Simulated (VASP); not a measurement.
These are PBEsol GGA, VASP's PBE PAW potentials (set 64) (plane waves; VASP 6.6.1) values and carry that method's errors.

VASP ran on this input.

**INCAR**
```
ALGO = Normal
DIPOL = 0.5 0.5 0.5
EDIFF = 1E-5
EDIFFG = -0.03
ENCUT = 400
GGA = PS
IBRION = 2
IDIPOL = 3
ISIF = 2
ISMEAR = 1
LASPH = T
LCHARG = F
LDIPOL = T
LREAL = F
LWAVE = T
NELM = 100
NELMIN = 4
NSW = 50
PREC = Normal
SIGMA = 0.1
SYSTEM = Si(110) slab
```

**POSCAR**
```
Si(110) slab
1.0
  5.4357408652   0.0000000000   0.0000000000
  0.0000000000   3.8436492980   0.0000000000
  0.0000000000   0.0000000000  26.5440417952
Si
12
Cart
  0.6794676081   0.0000000000  18.0765720947
  2.0384028244   1.9218246490  18.0765720947
  3.3973380407   1.9218246490  16.1547569246
  4.7562732570   0.0000000000  16.1547569246
  0.6794676081   0.0000000000  14.2329417546
  2.0384028244   1.9218246490  14.2329417546
  3.3973380407   1.9218246490  12.3111000406
  4.7562732570   0.0000000000  12.3111000406
  0.6794676081   0.0000000000  10.3892848706
  2.0384028244   1.9218246490  10.3892848706
  3.3973380407   1.9218246490   8.4674697005
  4.7562732570   0.0000000000   8.4674697005
```

**KPOINTS**
```
Automatic mesh
0
Gamma
5 7 1
0 0 0
```

POTCAR, in this order: Si (PBE.64 set). Program: vasp_std.

Q: Estimate the energy per atom (σ→0), band gap (on the k-mesh).

A: 
```
Item                                                         Value
------------------------  ----------------------------------------
energy per atom (σ→0)                               -5.342 eV/atom
band gap (on the k-mesh)  none (metal, semimetal or under 0.01 eV)
```

### OSZICAR
```
...
DAV:   4    -0.641009516201E+02    0.37620E-05   -0.26757E-05   700   0.220E-02
  15 F= -.64100952E+02 E0= -.64102220E+02  d E =-.228029E-02
       N       E                     dE             d eps       ncg     rms          rms(c)
DAV:   1    -0.641014521640E+02   -0.49678E-03   -0.18946E-02   856   0.584E-01    0.642E-02
DAV:   2    -0.641015585376E+02   -0.10637E-03   -0.12723E-03   987   0.164E-01    0.243E-02
DAV:   3    -0.641015455236E+02    0.13014E-04   -0.45073E-05   971   0.349E-02    0.126E-02
DAV:   4    -0.641015435105E+02    0.20132E-05   -0.17882E-05   605   0.181E-02
  16 F= -.64101544E+02 E0= -.64102934E+02  d E =-.287218E-02
```

The cell is a thin slab with vacuum, built from Si (diamond): unreconstructed (110) face, 1×1 cell. The relaxation kept the symmetry of the start, so the two atoms of each surface layer stayed at equal height and the surface couldn't buckle. The missing gap belongs to this symmetric structure, not to Si(110) surfaces in general.
